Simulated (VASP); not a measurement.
All values below come from vdW-DF2, VASP's PBE PAW potentials (set 64) (plane waves; VASP).

A VASP calculation is set up with these files.

### INCAR
```
# general
SYSTEM   = LiH
PREC     = Accurate
ENCUT    = 520   # plane-wave cut-off (eV)
LREAL    = .FALSE.   # projection in real space or not
LASPH    = .TRUE.

# electronic loop
EDIFF    = 1E-7   # SCF stop (eV)
NELM     = 100   # most electronic steps
ALGO     = Normal

# smearing
ISMEAR   = 0
SIGMA    = 0.05   # width (eV)

# functional
GGA      = ML
LUSE_VDW = .TRUE.
AGGAC    = 0.0
ZAB_VDW  = -1.8867

# ions
ISIF     = 2

# output
LWAVE    = .FALSE.
LCHARG   = .FALSE.
```

### POSCAR
```
LiH
1.0
  0.0000000000   2.0528861288   2.0528861288
  2.0528861288   0.0000000000   2.0528861288
  2.0528861288   2.0528861288   0.0000000000
Li H
1 1
Cartesian
  0.0000000000   0.0000000000   0.0000000000
  2.0528861288   2.0528861288   2.0528861288
```

KPOINTS:
```
Automatic mesh
0
Gamma
11 11 11
0 0 0
```

POTCAR, in this order: Li_sv H (PBE.64 set). Program: vasp_std.

Output of the run:

### OUTCAR
```
 ion  position               nearest neighbor table
   1  0.000  0.000  0.000-
   2  0.500  0.500  0.500-
  LATTYP: Found a face centered cubic cell.
 ALAT       =     4.1057722576
 Subroutine PRICEL returns:
 Original cell was already a primitive cell.
 Subroutine GETGRP returns: Found 48 space group operations
The static configuration has the point symmetry O_h .
The dynamic configuration has the point symmetry O_h .
 Subroutine INISYM returns: Found 48 space group operations
 Subroutine IBZKPT returns following result:
 Found     56 irreducible k-points:

 Following reciprocal coordinates:
            Coordinates               Weight
  0.000000  0.000000  0.000000      1.000000
  0.090909  0.000000  0.000000      8.000000
  0.181818  0.000000  0.000000      8.000000
  0.272727  0.000000  0.000000      8.000000
  0.363636  0.000000  0.000000      8.000000
  0.454545  0.000000  0.000000      8.000000
  0.090909  0.090909  0.000000      6.000000
  0.181818  0.090909  0.000000     24.000000
  0.272727  0.090909  0.000000     24.000000
  0.363636  0.090909  0.000000     24.000000
  0.454545  0.090909  0.000000     24.000000
 -0.454545  0.090909  0.000000     24.000000
 -0.363636  0.090909  0.000000     24.000000
 -0.272727  0.090909  0.000000     24.000000
 -0.181818  0.090909  0.000000     24.000000
 -0.090909  0.090909  0.000000     12.000000
  0.181818  0.181818  0.000000      6.000000
  0.272727  0.181818  0.000000     24.000000
  0.363636  0.181818  0.000000     24.000000
  0.454545  0.181818  0.000000     24.000000
 -0.454545  0.181818  0.000000     24.000000
 -0.363636  0.181818  0.000000     24.000000
 -0.272727  0.181818  0.000000     24.000000
 -0.181818  0.181818  0.000000     12.000000
...
```

File OSZICAR:
```
       N       E                     dE             d eps       ncg     rms          rms(c)
DAV:   1    -0.967710751806E+00   -0.96771E+00   -0.14646E+03   702   0.603E+02
DAV:   2    -0.599769325773E+01   -0.50300E+01   -0.49627E+01   966   0.648E+01
DAV:   3    -0.609057887487E+01   -0.92886E-01   -0.92886E-01   804   0.897E+00
DAV:   4    -0.609169487704E+01   -0.11160E-02   -0.11160E-02   936   0.835E-01
DAV:   5    -0.609170064511E+01   -0.57681E-05   -0.57681E-05   876   0.525E-02    0.370E+00
DAV:   6    -0.580881412194E+01    0.28289E+00   -0.33829E-01   720   0.284E+00    0.177E+00
DAV:   7    -0.573292471433E+01    0.75889E-01   -0.42686E-01   816   0.350E+00    0.297E-01
DAV:   8    -0.574043482677E+01   -0.75101E-02   -0.24357E-02   732   0.135E+00    0.106E-01
DAV:   9    -0.574055551105E+01   -0.12068E-03   -0.24599E-03   858   0.392E-01    0.237E-02
DAV:  10    -0.574055053485E+01    0.49762E-05   -0.12904E-04   876   0.103E-01    0.155E-02
DAV:  11    -0.574057759577E+01   -0.27061E-04   -0.94652E-05   726   0.988E-02    0.352E-03
DAV:  12    -0.574057806993E+01   -0.47416E-06   -0.17194E-06   792   0.146E-02    0.203E-03
DAV:  13    -0.574057793962E+01    0.13031E-06   -0.13171E-06   750   0.139E-02    0.108E-03
DAV:  14    -0.574057813340E+01   -0.19379E-06   -0.61365E-08   846   0.300E-03    0.209E-04
DAV:  15    -0.574057817631E+01   -0.42906E-07   -0.43956E-09   366   0.856E-04
   1 F= -.57405782E+01 E0= -.57405782E+01  d E =-.109423E-25
```

OUTCAR:
```
------------------------ aborting loop because EDIFF is reached ----------------------------------------
  FORCE on cell =-STRESS in cart. coord.  units (eV):
  Direction    XX          YY          ZZ          XY          YZ          ZX
  --------------------------------------------------------------------------------------
  Total       -0.2114748     -0.2114748     -0.2114748     -0.0000000      0.0000000      0.0000000
  in kB      -19.5814362    -19.5814362    -19.5814362     -0.0000000      0.0000000      0.0000000
  external PRESSURE =     -19.5814362 kB  Pullay stress =       0.0000000 kB
  volume of cell :       17.30
      direct lattice vectors                 reciprocal lattice vectors
     0.000000000  2.052886129  2.052886129    -0.243559539  0.243559539  0.243559539
     2.052886129  0.000000000  2.052886129     0.243559539 -0.243559539  0.243559539
     2.052886129  2.052886129  0.000000000     0.243559539  0.243559539 -0.243559539
  FREE ENERGIE OF THE ION-ELECTRON SYSTEM (eV)
  ---------------------------------------------------
  free  energy   TOTEN  =        -5.7405781763 eV

  energy  without entropy=       -5.7405781763  energy(sigma->0) =       -5.74057818
```
(Selected blocks of OUTCAR.)

### OUTCAR
```
 val. band max:       -0.6262681836   @ k =  -0.4545   0.4545   0.0000

 cond. band min:       3.3143861941   @ k =  -0.4545   0.4545   0.0000


 Fermi energy:        -0.2674496813

 k-point     1 :       0.0000    0.0000    0.0000
  band No.  band energies     occupation
      1     -46.1183      2.00000
      2      -5.3805      2.00000
      3      14.8421      0.00000
      4      16.5407      0.00000
      5      16.5407      0.00000
      6      16.5409      0.00000

 k-point     2 :       0.0909    0.0000    0.0000
  band No.  band energies     occupation
      1     -46.1159      2.00000
      2      -5.2446      2.00000
      3      13.7906      0.00000
      4      15.9124      0.00000
      5      16.3007      0.00000
      6      16.3009      0.00000

 k-point     3 :       0.1818    0.0000    0.0000
  band No.  band energies     occupation
      1     -46.1094      2.00000
      2      -4.8421      2.00000
      3      11.2909      0.00000
      4      14.9022      0.00000
      5      15.8498      0.00000
      6      15.8499      0.00000

 k-point     4 :       0.2727    0.0000    0.0000
  band No.  band energies     occupation
      1     -46.1009      2.00000
      2      -4.2129      2.00000
      3       8.6252      0.00000
      4      13.9885      0.00000
      5      15.5151      0.00000
      6      15.5152      0.00000

 k-point     5 :       0.3636    0.0000    0.0000
  band No.  band energies     occupation
      1     -46.0930      2.00000
      2      -3.4725      2.00000
      3       6.4148      0.00000
      4      13.3124      0.00000
      5      15.4032      0.00000
      6      15.4033      0.00000

 k-point     6 :       0.4545    0.0000    0.0000
  band No.  band energies     occupation
      1     -46.0883      2.00000
      2      -2.9006      2.00000
      3       5.0855      0.00000
      4      12.9575      0.00000
      5      15.4450      0.00000
      6      15.4452      0.00000
...
```

The compound is LiH in the rock salt structure. This cell is one point of a volume scan, at 1.06 of the reference volume.
